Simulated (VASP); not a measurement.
Computed with PBEsol GGA, VASP's PBE PAW potentials (set 64) (plane waves; VASP).

Input for VASP

File POSCAR:
```
InAs
1
    0.0000000000     3.0450899932     3.0450899932
    3.0450899932     0.0000000000     3.0450899932
    3.0450899932     3.0450899932     0.0000000000
In As
1 1
Direct
 -0.0246298140   0.0246298140   0.0246298140
  0.2500000000   0.2500000000   0.2500000000
```

KPOINTS:
```
K-points
0
G
  10 10 10
```

**INCAR**
```
LWAVE  =  F
LREAL  =  F   # projection in real space or not
PREC  =  Accurate
ISMEAR  =  1   # Methfessel-Paxton
LASPH  =  T
ALGO  =  Normal   # blocked Davidson
NELM  =  100   # most electronic steps
GGA  =  PS
LMAXMIX  =  4   # l cut-off of mixed one-centre charges
ENCUT  =  480
EDIFF  =  1E-7   # SCF stop (eV)
SIGMA  =  0.1
LCHARG  =  F
SYSTEM  =  InAs
ISIF  =  2   # forces and stress, cell fixed
```

POTCAR, in this order: In_d As (PBE.64 set). Program: vasp_std.

Question: What will the output report for the number of irreducible k-points (NKPTS), number of bands (NBANDS), largest plane-wave count, number of space-group operations, FFT grid (NGX, NGY, NGZ)?

Answer: 
The number of irreducible k-points (NKPTS) is 171, the number of bands (NBANDS) is 13 and the largest plane-wave count is 1365. The number of space-group operations is 4. The FFT grid (NGX, NGY, NGZ) comes out as 32 × 32 × 32.

The compound is InAs in the zinc blende structure. This cell was strained or had an atom moved on purpose.
